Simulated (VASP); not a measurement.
Calculation: PBEsol GGA, VASP's PBE PAW potentials (set 64) (plane waves; VASP).

Gaps are without spin-orbit coupling. CrAgS2 was run ferromagnetic, with one Cr atom per cell; its true magnetic order is antiferromagnetic.

Order these relaxed crystals by band gap, smallest first: CrAgS2, R3m (160); ZnCdSe2, P3m1 (156); Mg3ZnO4, P4/mmm (123); MgH2, P4_2/mnm (136).

CrAgS2, R3m (160) (0.49 eV), ZnCdSe2, P3m1 (156) (0.65 eV), Mg3ZnO4, P4/mmm (123) (2.54 eV), MgH2, P4_2/mnm (136) (3.52 eV)
